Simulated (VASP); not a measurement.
All values below come from PBE GGA, VASP's PBE PAW potentials (set 64) (plane waves; VASP).

Input for VASP

File POSCAR:
```
SnF4
1
   -2.0793672091     2.0793672091     4.1331964269
    2.0793672091    -2.0793672091     4.1331964269
    2.0793672091     2.0793672091    -4.1331964269
Sn F
1 4
Direct
  1.0000000000   1.0000000000   0.0000000000
  0.7690431012   0.7690431012   1.0000000000
  0.2309568988   0.2309568988   1.0000000000
  0.5000000000   1.0000000000   0.5000000000
  1.0000000000   0.5000000000   0.5000000000
```

File KPOINTS:
```
k-points along high-symmetry lines
10
Line-mode
Reciprocal
  0.000000   0.000000   0.000000 ! GAMMA
  0.000000   0.000000   0.500000 ! X

  0.000000   0.000000   0.500000 ! X
  0.250000   0.250000   0.250000 ! P

  0.250000   0.250000   0.250000 ! P
  0.000000   0.500000   0.000000 ! N

  0.000000   0.500000   0.000000 ! N
  0.000000   0.000000   0.000000 ! GAMMA

  0.000000   0.000000   0.000000 ! GAMMA
  0.500000   0.500000  -0.500000 ! M

  0.500000   0.500000  -0.500000 ! M
  0.318887   0.681113  -0.318887 ! S

 -0.318887   0.318887   0.318887 ! S_0
  0.000000   0.000000   0.000000 ! GAMMA

  0.000000   0.000000   0.500000 ! X
 -0.137773   0.137773   0.500000 ! R

  0.500000   0.500000  -0.137773 ! G
  0.500000   0.500000  -0.500000 ! M
```

**INCAR**
```
SYSTEM = SnF4
PREC = Accurate
ENCUT = 500
EDIFF = 1E-6
NELM = 100
ALGO = Normal
LREAL = .FALSE.
LASPH = .TRUE.
ISMEAR = 0
SIGMA = 0.05
GGA = PE
LMAXMIX = 4
LWAVE = .FALSE.
LCHARG = .FALSE.
ICHARG = 11
```

POTCAR, in this order: Sn_d F (PBE.64 set). Program: vasp_std. Read from the step before: CHGCAR.

What VASP printed:

OSZICAR:
```
       N       E                     dE             d eps       ncg     rms          rms(c)
DAV:   1     0.508915821961E+03    0.50892E+03   -0.22290E+04  4738   0.220E+03
DAV:   2     0.317977970268E+02   -0.47712E+03   -0.46416E+03  5439   0.607E+02
DAV:   3    -0.208666689143E+02   -0.52664E+02   -0.52221E+02  5185   0.186E+02
DAV:   4    -0.226811620293E+02   -0.18145E+01   -0.18114E+01  5469   0.374E+01
DAV:   5    -0.227268737705E+02   -0.45712E-01   -0.45692E-01  5744   0.583E+00
DAV:   6    -0.227282457071E+02   -0.13719E-02   -0.13717E-02  5645   0.867E-01
DAV:   7    -0.227283201264E+02   -0.74419E-04   -0.74419E-04  6563   0.171E-01
DAV:   8    -0.227283207326E+02   -0.60620E-06   -0.60618E-06  5149   0.146E-02
   1 F= -.22728321E+02 E0= -.22728321E+02  d E =-.900707E-21
```

**OUTCAR**
```
 val. band max:       -0.8675173668   @ k =   0.0000   0.0000   0.5000

 cond. band min:       2.2204090016   @ k =  -0.0000   0.0000   0.0000



 k-point     1 :       0.0000    0.0000    0.0000
  band No.  band energies     occupation
      1     -22.7739      2.00000
      2     -22.6422      2.00000
      3     -22.1718      2.00000
      4     -20.6941      2.00000
      5     -20.1368      2.00000
      6     -19.9725      2.00000
      7     -19.9725      2.00000
      8     -18.9298      2.00000
      9     -18.2744      2.00000
     10      -5.7473      2.00000
     11      -5.7473      2.00000
     12      -4.3327      2.00000
     13      -4.0363      2.00000
     14      -2.6660      2.00000
     15      -2.6660      2.00000
     16      -2.6014      2.00000
     17      -2.0142      2.00000
     18      -1.8975      2.00000
     19      -1.8975      2.00000
     20      -1.0905      2.00000
     21      -1.0905      2.00000
     22       2.2204      0.00000
     23      10.4229      0.00000
     24      11.3009      0.00000
     25      11.3501      0.00000

 k-point     2 :       0.0000    0.0000    0.0556
  band No.  band energies     occupation
      1     -22.7582      2.00000
      2     -22.6283      2.00000
      3     -22.1689      2.00000
      4     -20.6976      2.00000
      5     -20.1375      2.00000
      6     -19.9729      2.00000
      7     -19.9728      2.00000
      8     -18.9679      2.00000
      9     -18.2857      2.00000
     10      -5.9086      2.00000
     11      -5.6813      2.00000
     12      -4.3125      2.00000
     13      -3.8812      2.00000
     14      -2.6977      2.00000
     15      -2.6516      2.00000
     16      -2.6392      2.00000
     17      -2.0259      2.00000
     18      -1.8676      2.00000
     19      -1.8663      2.00000
     20      -1.1407      2.00000
     21      -1.0900      2.00000
     22       2.3115      0.00000
     23      10.4352      0.00000
     24      11.1800      0.00000
...
```

The density is held fixed in this step, so its total energy and stress have no physical meaning. Without a dispersion term in the relaxation, distances and binding between the weakly bound layers, chains or molecules are unreliable, and so is what depends on them. Unless said otherwise, spin-orbit coupling is left out, though it shifts the bands of the heavy elements here.

The structure comes from a computed database's SnF4 entry (I4/mmm); how it stands against other phases isn't given here. It was relaxed first, which changed the volume by +11 %.
